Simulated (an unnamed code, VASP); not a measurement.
## CsB5 in VASP and in the unnamed code

Contents of INCAR:

```
PREC = Accurate ; ENCUT = 520
EDIFF = 1E-6 ; ISMEAR = 0
SIGMA = 0.1 ; LREAL = False
LASPH = True ; NELM = 100
ALGO = Normal ; ISIF = 2
LWAVE = False ; LCHARG = False
GGA = PE ; NBANDS = 21
```

The input KPOINTS:

```
regular mesh
0
Gamma
  4 4 4
```

POSCAR

```
CsB5
1.0
    0.0000000000      3.5376647200      3.5376647200
    3.5376647200      0.0000000000      3.5376647200
    3.5376647200      3.5376647200      0.0000000000
Cs B
1 5
Direct
    0.0000000000      0.0000000000      0.0000000000
    0.2500000000      0.2500000000      0.2500000000
    0.1250000000      0.6250000000      0.6250000000
    0.6250000000      0.6250000000      0.6250000000
    0.6250000000      0.1250000000      0.6250000000
    0.6250000000      0.6250000000      0.1250000000
```

Input for the unnamed code:

```yaml
crystal:
  lattice:
    - [0.0, 3.53766472, 3.53766472]
    - [3.53766472, 0.0, 3.53766472]
    - [3.53766472, 3.53766472, 0.0]
  atoms:
    - { symbol: Cs, position: [0.0, 0.0, 0.0] }
    - { symbol: B, position: [0.25, 0.25, 0.25] }
    - { symbol: B, position: [0.125, 0.625, 0.625] }
    - { symbol: B, position: [0.625, 0.625, 0.625] }
    - { symbol: B, position: [0.625, 0.125, 0.625] }
    - { symbol: B, position: [0.625, 0.625, 0.125] }
basis:
  ecutwfc: 420
kpoints:
  mp_grid: { grid: [4, 4, 4] }
hamiltonian:
  xc: pbe
scf:
  occupations: { method: gaussian, width: 0.1 }
  lower_state_search: "off"
output:
  forces: true
  stress: true
  eigenvalues: true
```

Change from the starting cell: species swapped into the HoCu5 type (F-43m, No. 216).

Alike in both runs: task single point; functional PBE; k mesh 4 × 4 × 4; occupations gaussian, width 0.1 eV; no spin polarisation.

|  | VASP | unnamed code |
| --- | --- | --- |
| version | VASP 6.6.1 | unnamed code |
| potentials or method | VASP PAW PBE potentials, release 64 (Cs_sv, B) | scalar-relativistic, plane waves, PAW |
| plane-wave cutoff (eV) | 520 | 420 |
| valence electrons in the cell | 24 | 24 |

The unnamed code gave:

```
gap on the k mesh at the Fermi level (eV) : none
pressure (GPa)                            : -8.1
rms of the force components (eV/Å)        : 0.030
```

**Question.** What did VASP give for the same quantities?

**Answer.** gap on the k mesh at the Fermi level (eV): none; pressure (GPa): -7.7; rms of the force components (eV/Å): 0.037.

A gap of «none» marks a metal or a gap that the smearing closes.

Caveats: the k mesh is coarse (spacing up to 0.38 Å⁻¹), so the values aren't converged. The runs have no spin-orbit coupling, so splittings on Cs are missing.

Time and hardware:

|  | VASP | unnamed code |
| --- | --- | --- |
| wall time | not given | 1.4 s |
| run on | 1 core | 1 thread |
| processor | Intel Xeon Platinum 8375C (Ice Lake) | AMD EPYC 9R45 (Zen 5) |
| launch command | `mpirun -np 1 vasp_std > vasp.out` | `dft run input.yaml --threads 1 --pin off --max-ram 2048MiB --backend cpu --events-out ev --progress --plain --runs-dir out` |

Each run was timed once on a host shared with other jobs, which can slow it. A time includes anything else that the run computed. The unnamed code was a development build.
